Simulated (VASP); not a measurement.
Consider the following.

```xyz
5
Lattice="2.7602 0.0000 0.0000 -0.9201 2.6023 0.0000 0.0000 0.0000 26.3974" Properties=species:S:1:pos:R:3 pbc="T T T"
W      0.9201     1.3012     8.7748
W      1.8401     2.6023    10.9443
W      0.9201     1.3012    13.1987
W      0.0000     0.0000    15.4531
W      0.9201     1.3012    17.6226
```

Level of theory: PBE GGA, VASP's PBE PAW potentials (set 64) (plane waves; VASP 6.6.1). Numerical set-up: PREC = Normal, 400 eV cut-off, 11×11×1 Γ-centred mesh, first-order Methfessel-Paxton smearing of 0.10 eV, potentials W_sv.

Unless said otherwise, spin-orbit coupling is left out, though it shifts the bands of the heavy elements here.

Predict the energy per atom (σ→0), band gap (on the k-mesh) with the smallest direct gap where there is one.

| Quantity | Result |
|---|---|
| band gap (on the k-mesh) | none (metal, semimetal or under 0.01 eV) |
| energy per atom (σ→0) | -12.364 eV/atom |

The absolute energy has meaning only against runs of the same code, potentials and settings.

The cell is a thin slab with vacuum, built from W (bcc): (110) face.
